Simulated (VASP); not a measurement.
VASP runs on SrZn$_{5}$ (space group P6/mmm) share one base input (PBEsol GGA, plane waves, VASP's PBE PAW potentials (set 64)) and change the settings named in each case.

### INCAR
```
! general
SYSTEM  = SrZn5
PREC    = Accurate
ENCUT   = 300
LREAL   = .FALSE.
LASPH   = .TRUE.

! electronic loop
EDIFF   = 1E-6
NELM    = 100
ALGO    = Normal
LMAXMIX = 4

! smearing
ISMEAR  = -1
SIGMA   = 0.1

! functional
GGA     = PS

! ions
ISIF    = 2

! output
LWAVE   = .FALSE.
LCHARG  = .FALSE.
```

KPOINTS:
```
Automatic mesh
0
Gamma
5 5 5
0 0 0
```

File POSCAR:
```
SrZn5
1
    5.4862900000     0.0000000000     0.0000000000
   -2.7431450000     4.7512670000     0.0000000000
    0.0000000000     0.0000000000     4.1985600000
Sr Zn
1 5
Direct
  0.0000000000   0.0000000000   0.0000000000
  0.6666670000   0.3333330000   0.0000000000
  0.3333330000   0.6666670000   0.0000000000
  0.5000000000   0.0000000000   0.5000000000
  0.5000000000   0.5000000000   0.5000000000
  0.0000000000   0.5000000000   0.5000000000
```

POTCAR, in this order: Sr_sv Zn (PBE.64 set). Program: vasp_std.

| change | E(σ→0) (eV/atom) | pressure (GPa) | −TS (eV) |
|---|---|---|---|
| base run | -1.8263 | -1.12 | -0.0987 |
| GGA removed, POTCAR Sr_sv Zn (LDA.64 set) | -2.0848 | (withheld) | (withheld) |
| GGA_COMPAT = .FALSE., LNONCOLLINEAR = .TRUE., LSORBIT = .TRUE., MAGMOM = 0.0 0.0 0.0 0.0 0.0 0.0 0.0 0.0 0.0 0.0 0.0 0.0 0.0 0.0 0.0 0.0 0.0 0.0, program vasp_ncl | -1.8446 | -1.35 | -0.0986 |
| KPOINTS 3×3×4 Γ-centred mesh | -1.8613 | -1.36 | -0.0563 |

Question: Fill in the missing entries.

Answer: 
- GGA removed, POTCAR Sr_sv Zn (LDA.64 set), pressure (GPa): -4.06
- GGA removed, POTCAR Sr_sv Zn (LDA.64 set), −TS (eV): -0.0988

Energies of different potentials or functionals have different zeros.  At 300 eV the pressure can carry a Pulay error.

Left out are runs that ran out of time, are held back, or changed the cell or the kind of run, fixed moments of cells without a moment, rows past the twelfth, gaps on odd meshes, pressures of charged cells and columns that move by less than the noise.

The structure comes from a computed database's SrZn5 entry (P6/mmm); how it stands against other phases isn't given here. The cell was not relaxed at this level.
